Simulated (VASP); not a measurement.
CuCl (relaxed from the wurtzite structure, space group P6_3mc): computed properties

Calculation: r2SCAN meta-GGA, VASP's PBE PAW potentials (set 64) (plane waves; VASP).

- space group = P6_3mc (186)
- cell = a = b = 3.761 Å, c = 6.247 Å, α = β = 90.00°, γ = 120.00°
- volume per atom = 19.13 Å³/atom
- band gap (over mesh and band path) = 1.00 eV
- smallest direct gap (over mesh and band path) = 1.00 eV
- band-edge character = direct, Γ to Γ
- density = 4.30 g/cm³

```
CELL_PARAMETERS angstrom
      3.76107     0.00000     0.00000
     -1.88053     3.25718     0.00000
      0.00000     0.00000     6.24684
ATOMIC_POSITIONS crystal
  Cu 0.66667 0.33333 0.99665
  Cu 0.33333 0.66667 0.49665
  Cl 0.66667 0.33333 0.62855
  Cl 0.33333 0.66667 0.12855
```

The structure was generated: CuCl was put into the wurtzite type (P6_3mc), which need not be its known phase. It was relaxed first. Symmetry was kept, so distortions that lower it aren't found.
